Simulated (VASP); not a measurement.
# Ga2SbAs (R3m) in VASP: further runs, part 2 of 2

VASP 6.6.1. The steps go on from the part before.

**3. Relaxation of cell and atoms, PBE**

This run uses another cell than the first one, of 23.56 Å³/atom, 0.877 times its volume.

INCAR

```
ALGO = Normal
EDIFF = 1E-6
EDIFFG = -0.005
ENCUT = 600
GGA = PE
IBRION = 2
ISIF = 3
ISMEAR = -1
LASPH = True
LCHARG = False
LREAL = False
LWAVE = False
NELM = 100
NSW = 80
PREC = Accurate
SIGMA = 0.02
```

KPOINTS

```
k-points
0
Gamma
  6 6 6
```

POSCAR

```
Ga2SbAs
1.0
    2.0269935870      1.1702852931      6.6201333333
   -2.0269935870      1.1702852931      6.6201333333
    0.0000000000     -2.3405705862      6.6201333333
As Sb Ga
1 1 2
Direct
    0.0000000000      0.0000000000      0.0000000000
    0.5000000000      0.5000000000      0.5000000000
    0.6250000000      0.6250000000      0.6250000000
    0.1250000000      0.1250000000      0.1250000000
```

Potentials or basis: VASP PAW PBE potentials, release 64 (As, Sb, Ga_d).

The run is started by

```console
cat potpaw_PBE.64/As/POTCAR potpaw_PBE.64/Sb/POTCAR potpaw_PBE.64/Ga_d/POTCAR > POTCAR
mpirun -np 1 vasp_std > vasp.out
```

OUTCAR:

```text
EDIFF = 1E-6
   EDIFFG = -0.005
   ENCUT = 600
   GGA = PE
   IBRION = 2
   ISIF = 3
   ISMEAR = -1
   LASPH = True
   LREAL = False
   NELM = 100
   NSW = 80
   PREC = Accurate

 ion  position               nearest neighbor table
   1  0.000  0.000  0.000-   4 2.48   3 2.48   3 2.48   3 2.48
   2  0.500  0.500  0.500-   3 2.48   4 2.48   4 2.48   4 2.48
   3  0.625  0.625  0.625-   2 2.48   1 2.48   1 2.48   1 2.48
   4  0.125  0.125  0.125-   1 2.48   2 2.48   2 2.48   2 2.48

  LATTYP: Found a trigonal (rhomboedric) cell.
 ALAT       =     7.0217117585
 COS(alpha) =     0.8333333333

  Lattice vectors:

 A1 = (   2.0269935870,   1.1702852931,   6.6201333333)
 A2 = (  -2.0269935870,   1.1702852931,   6.6201333333)
 A3 = (   0.0000000000,  -2.3405705862,   6.6201333333)

Analysis of symmetry for initial positions (statically):
=====================================================================
 Subroutine PRICEL returns:
 Original cell was already a primitive cell.

 Routine SETGRP: Setting up the symmetry group for a
 trigonal (rhombohedral) supercell.

 Subroutine GETGRP returns: Found  6 space group operations
 (whereof  6 operations were pure point group operations)
 out of a pool of 12 trial point group operations.

The static configuration has the point symmetry C_3v.

Analysis of symmetry for dynamics (positions and initial velocities):
=====================================================================
 Subroutine PRICEL returns:
 Original cell was already a primitive cell.

 Routine SETGRP: Setting up the symmetry group for a
 trigonal (rhombohedral) supercell.

 Subroutine GETGRP returns: Found  6 space group operations
 (whereof  6 operations were pure point group operations)
 out of a pool of 12 trial point group operations.

The dynamic configuration has the point symmetry C_3v.

 Subroutine INISYM returns: Found  6 space group operations
 (whereof  6 operations are pure point group operations),
 and found     1 'primitive' translations

----------------------------------------------------------------------------------------

[... 115 lines left out ...]
     AMIX     =   0.40;   BMIX     =  1.00
     AMIX_MAG =   1.60;   BMIX_MAG =  1.00
  volume/ion in A,a.u.               =      23.56       158.96
  Fermi-wavevector in a.u.,A,eV,Ry     =   1.187923  2.244849 19.200012  1.411161
  Thomas-Fermi vector in A             =   2.324064
   LORBIT       =      0    0 simple, 1 ext, 2 COOP (PROOUT), +10 PAW based schemes
   GGA     = PE    functional components
   LHFCALC =     F    Hartree Fock is set to
   AEXX    =    0.0000 exact exchange contribution
   IVDW    =     0    specifies the selected vdW correction
   LEPSILON=     F    determine dielectric tensor
   LRPA    =     F    only Hartree local field effects (RPA)
 conjugate gradient relaxation of ions
 non-spin polarized calculation
  energy-cutoff  :      600.00
  volume of cell :       94.22
 maximum number of plane-waves:      3173
   NGX = 29   NGY = 29   NGZ = 29

--------------------------------------- Ionic step        1  -------------------------------------------

 number of electron      36.0000004 magnetization

 Free energy of the ion-electron system (eV)
  ---------------------------------------------------
  ext. energy  EPLUGINS =         0.00000000
  ---------------------------------------------------
  free energy    TOTEN  =       -15.00322471 eV

  energy without entropy =      -15.00320135  energy(sigma->0) =      -15.00321303

 E-fermi :   5.4703     XC(G=0):  -9.6859

 val. band max:        5.3656980229   @ k =   0.0000   0.0000   0.0000
 cond. band min:       5.5609067504   @ k =   0.0000   0.0000   0.0000
 fundamental gap:      0.1952087275
 Fermi energy:         5.4703476435

 k-point     1 :       0.0000    0.0000    0.0000
  band No.  band energies     occupation
      1      -9.9027      2.00000
      2      -9.8744      2.00000
      3      -9.8744      2.00000
      4      -9.8237      2.00000
      5      -9.7907      2.00000
      6      -9.7907      2.00000
[... 698 lines left out ...]
  FREE ENERGIE OF THE ION-ELECTRON SYSTEM (eV)
  ---------------------------------------------------
  free  energy   TOTEN  =       -15.4606175147 eV

  energy  without entropy=      -15.4603233261  energy(sigma->0) =      -15.46047042

[... ionic steps 4 to 14 ...]

--------------------------------------- Ionic step       15  -------------------------------------------

 number of electron      36.0000007 magnetization

------------------------ aborting loop because EDIFF is reached ----------------------------------------
[... 71 lines left out ...]
--------------------------------------- Ionic step       17  -------------------------------------------

 number of electron      36.0000007 magnetization

 Free energy of the ion-electron system (eV)
  ---------------------------------------------------
  ext. energy  EPLUGINS =         0.00000000
  ---------------------------------------------------
  free energy    TOTEN  =       -15.48694069 eV

  energy without entropy =      -15.48634187  energy(sigma->0) =      -15.48664128

 E-fermi :   4.1256     XC(G=0):  -9.0937

 val. band max:        4.1218583355   @ k =   0.1667   0.1667   0.1667
 cond. band min:       4.1690114768   @ k =   0.0000   0.0000   0.0000
 fundamental gap:      0.0471531413
 Fermi energy:         4.1255527213

 k-point     1 :       0.0000    0.0000    0.0000
  band No.  band energies     occupation
      1     -11.0254      2.00000
      2     -10.9932      2.00000
      3     -10.9932      2.00000
      4     -10.9536      2.00000
      5     -10.9536      2.00000
      6     -10.7927      2.00000
[... 622 lines left out ...]
  FREE ENERGIE OF THE ION-ELECTRON SYSTEM (eV)
  ---------------------------------------------------
  free  energy   TOTEN  =       -15.4869406889 eV

  energy  without entropy=      -15.4863418733  energy(sigma->0) =      -15.48664128

 reached required accuracy - stopping structural energy minimisation
```

OSZICAR:

```text
N       E                     dE             d eps       ncg     rms          rms(c)
DAV:   1     0.245145052451E+03    0.24515E+03   -0.18987E+04  1408   0.249E+03
DAV:   2     0.113381116523E+02   -0.23381E+03   -0.23002E+03  1522   0.501E+02
[... 126 lines left out ...]
  16 F= -.15486941E+02 E0= -.15486641E+02  d E =-.256133E-03
       N       E                     dE             d eps       ncg     rms          rms(c)
DAV:   1    -0.154869570737E+02   -0.16252E-04   -0.11324E-03  1528   0.234E-01    0.262E-02
DAV:   2    -0.154869479090E+02    0.91647E-05   -0.66025E-05  1778   0.108E-01    0.157E-02
DAV:   3    -0.154869402933E+02    0.76157E-05   -0.17595E-05  1852   0.531E-02    0.178E-03
DAV:   4    -0.154869406889E+02   -0.39563E-06   -0.43698E-06  1450   0.208E-02
  17 F= -.15486941E+02 E0= -.15486641E+02  d E =-.392038E-07
```

Wall time 12 min (1 thread of Intel Xeon 6975P-C (Granite Rapids), shared host); peak memory 0.55 GiB.

Results:

| Quantity | Value |
| --- | --- |
| Free energy | -15.4869 eV |
| Relaxed volume | 26.93 Å³/atom |
| Relaxed cell | a = 7.334 Å, b = 7.334 Å, c = 7.334 Å, α = 33.62°, β = 33.62°, γ = 33.62° |
| Space group after relaxing (to 0.05 Å) | R3m (No. 160) |
| Energy gained by relaxing | 120.9 meV/atom |
| Ionic steps | 17 |
| Pressure after relaxing | 0.0 GPa |
| Largest force after relaxing | 0.004 eV/Å |
| Band gap on the k mesh | none (metal or under the smearing width) |

Forces on the atoms (eV/Å):
```
As   0.000  0.000 -0.004
Sb   0.000  0.000 -0.001
Ga   0.000  0.000  0.001
Ga   0.000  0.000  0.004
```

The path:
| step | energy change (eV) | largest force (eV/Å) | pressure (GPa) | volume (Å³) |
| --- | --- | --- | --- | --- |
| 1 | 0.0000 | 1.3674 | 9.86 | 94.22 |
| 2 | -0.3996 | 0.2832 | -2.94 | 115.41 |
| 3 | -0.4574 | 0.5078 | -0.47 | 108.95 |
| 4 | -0.4572 | 0.5226 | -0.27 | 108.64 |
| 5 | -0.4751 | 0.2804 | -0.04 | 107.96 |
| 6 | -0.4817 | 0.1114 | 0.25 | 107.27 |
| 7 | -0.4817 | 0.1192 | 0.30 | 107.23 |
| 8 | -0.4834 | 0.0590 | -0.09 | 107.98 |
| 9 | -0.4835 | 0.0543 | -0.04 | 107.87 |
| 10 | -0.4835 | 0.0546 | -0.06 | 107.88 |
| 11 | -0.4837 | 0.0259 | 0.01 | 107.79 |
| 12 | -0.4837 | 0.0159 | 0.01 | 107.76 |
| 13 | -0.4837 | 0.0093 | 0.03 | 107.70 |
| 14 | -0.4837 | 0.0058 | -0.03 | 107.73 |
| 15 | -0.4837 | 0.0060 | 0.03 | 107.72 |
| 16 | -0.4837 | 0.0065 | 0.00 | 107.73 |
| 17 | -0.4837 | 0.0039 | 0.00 | 107.72 |

Final structure:
```
CELL_PARAMETERS angstrom
2.12089 1.22450 6.91329
-2.12089 1.22450 6.91329
0.00000 -2.44900 6.91329
ATOMIC_POSITIONS crystal
As 0.00007 0.00007 0.00007
Sb 0.50008 0.50008 0.50008
Ga 0.62984 0.62984 0.62984
Ga 0.12001 0.12001 0.12001
```

Levels at points of the mesh, in eV from the Fermi level:
```tsv
k point	band 14	band 15	band 16	band 17	band 18	band 19	band 20	band 21	band 22
(0.00, 0.00, 0.00)	-1.41	-1.41	-0.79	-0.20	0.04	0.04	0.89	3.04	3.04
(0.50, 0.00, 0.00)	-6.05	-3.21	-3.04	-2.35	-1.70	1.41	1.99	3.85	4.07
(0.50, 0.50, 0.00)	-6.38	-2.68	-2.62	-1.21	-1.13	0.32	1.12	1.32	3.98
(0.50, 0.50, 0.50)	-4.05	-1.25	-1.25	-0.33	-0.33	0.14	1.47	3.78	3.78
```

**4. Single point, r2SCAN**

This run uses another cell than the first one, of 25.81 Å³/atom, 0.961 times its volume.

POSCAR

```
Ga2SbAs
1.0
    2.0903020112      1.2068364288      6.8214543556
   -2.0903020112      1.2068364288      6.8214543556
    0.0000000000     -2.4136728577      6.8214543556
As Sb Ga
1 1 2
Direct
    0.0001419711      0.0001419711      0.0001419711
    0.5000814182      0.5000814182      0.5000814182
    0.6297570188      0.6297570188      0.6297570188
    0.1200195920      0.1200195920      0.1200195920
```

INCAR.step1

```
SYSTEM = Ga2SbAs
PREC = Accurate
ENCUT = 520
ISMEAR = -1
SIGMA = 0.02
LREAL = .FALSE.
LASPH = .TRUE.
NELM = 100
NBANDS = 26
GGA = PE
ALGO = Normal
EDIFF = 1E-4
LWAVE = .TRUE.
LCHARG = .FALSE.
```

INCAR.step2

```
SYSTEM = Ga2SbAs
PREC = Accurate
ENCUT = 520
EDIFF = 1E-6
ISMEAR = -1
SIGMA = 0.02
LREAL = .FALSE.
LASPH = .TRUE.
NELM = 100
ALGO = Normal
ISIF = 2
LWAVE = .FALSE.
LCHARG = .FALSE.
METAGGA = R2SCAN
LMIXTAU = .TRUE.
NBANDS = 26
ISTART = 1
```

KPOINTS

```
regular mesh
0
G
  8 8 8
  0 0 0
```

The run is started by

```console
cat potpaw_PBE.64/As/POTCAR potpaw_PBE.64/Sb/POTCAR potpaw_PBE.64/Ga_d/POTCAR > POTCAR
cp INCAR.step1 INCAR
mpirun -np 1 vasp_std > vasp.out
cp INCAR.step2 INCAR
mpirun -np 1 vasp_std > vasp.out
```

Wall time 13 min (1 thread of Intel Xeon 6975P-C (Granite Rapids), shared host); peak memory 0.51 GiB.

Results (log left out):

```
Free energy            : -64.4935 eV
Pressure               : 0.0 GPa
Largest force          : 0.006 eV/Å
Band gap on the k mesh : none (metal or under the smearing width)
```

Forces in eV/Å, atoms in the order of the input:
```
As   0.000  0.000  0.000
Sb   0.000  0.000 -0.006
Ga   0.000  0.000  0.001
Ga   0.000  0.000  0.005
```

Stress tensor (GPa, compression positive):
```
0.00 0.00 0.00
0.00 0.00 0.00
0.00 0.00 0.12
```

Levels at points of the mesh, in eV from the Fermi level:
```
           k point  band 16  band 17  band 18  band 19  band 20  band 21
(0.00, 0.00, 0.00)    -0.41    -0.23    -0.01    -0.01     1.43     3.21
(0.50, 0.00, 0.00)    -3.38    -2.68    -1.94     1.57     2.22     4.21
(0.50, 0.50, 0.00)    -2.97    -1.42    -1.32     0.60     1.25     1.46
(0.50, 0.50, 0.50)    -1.48    -0.41    -0.41     0.41     1.90     4.01
```

Caveat: the PAW data sets were made with another functional, which shifts forces and pressure a little.

**5. Single point, PBE**

This run uses another cell than the first one, of 25.81 Å³/atom, 0.961 times its volume.

INCAR

```
PREC = Accurate
ENCUT = 520
EDIFF = 1E-6
ISMEAR = -1
SIGMA = 0.02
LREAL = F
LASPH = T
NELM = 100
ALGO = Fast
ISIF = 2
LWAVE = F
LCHARG = F
GGA = PE
NBANDS = 26
```

KPOINTS

```
regular mesh
0
Gamma
  8 8 8
```

POSCAR is that of step 4.

The run is started by

```console
cat potpaw_PBE.64/As/POTCAR potpaw_PBE.64/Sb/POTCAR potpaw_PBE.64/Ga_d/POTCAR > POTCAR
mpirun -np 1 vasp_std > vasp.out
```

It took 3.9 min on 1 thread of Intel Xeon 6975P-C (Granite Rapids), shared host; peak memory 0.51 GiB.

Results (log left out):

* Free energy: -15.4766 eV
* Pressure: 2.4 GPa
* Largest force: 0.056 eV/Å
* Band gap on the k mesh: none (metal or under the smearing width)

Forces in eV/Å, atoms in the order of the input:
```
As   0.000  0.000 -0.056
Sb   0.000  0.000  0.048
Ga   0.000  0.000  0.010
Ga   0.000  0.000 -0.002
```

Stress tensor (GPa, compression positive):
```
2.31 0.00 0.00
0.00 2.31 0.00
0.00 0.00 2.47
```

Levels at points of the mesh, in eV from the Fermi level:
```tsv
k point	band 14	band 15	band 16	band 17	band 18	band 19	band 20	band 21	band 22	band 23
(0.00, 0.00, 0.00)	-1.52	-1.52	-0.63	-0.24	0.03	0.03	1.07	3.01	3.01	3.07
(0.50, 0.00, 0.00)	-6.22	-3.42	-3.23	-2.52	-1.82	1.37	1.98	3.91	4.15	5.34
(0.50, 0.50, 0.00)	-6.61	-2.86	-2.81	-1.31	-1.23	0.36	1.06	1.24	3.95	3.98
(0.50, 0.50, 0.50)	-4.16	-1.36	-1.36	-0.37	-0.37	0.19	1.59	3.77	3.77	4.00
```

**6. Summary**

```tsv
task	level	cell	k mesh	cutoff (eV)	gap on the mesh (eV)	pressure (GPa)	largest force (eV/Å)
single point	PBE	R3m, 26.87 Å³/atom	6 × 6 × 6	520	none	0.1	-
relaxation of cell and atoms	PBE	relaxed	6 × 6 × 6	600	none	0.0	-
single point	r2SCAN	R3m, 25.81 Å³/atom	8 × 8 × 8	520	none	0.0	0.01
single point	PBE	R3m, 25.81 Å³/atom	8 × 8 × 8	520	none	2.4	0.06
```

Alike in all rows: potentials or basis VASP PAW PBE potentials, release 64 (As, Sb, Ga_d); no spin polarisation; smearing fermi-dirac 0.02 eV.

Every run on the cell as given and a fine mesh finds a metal. The pressure there spans 0.0 GPa (r2SCAN) to 2.4 GPa (PBE); a positive pressure means that this level wants a larger cell, a negative one a smaller.

Caveats: the PAW data sets were made with another functional, which shifts forces and pressure a little (some runs).

Absolute energies hang on the potentials; compare differences alone.
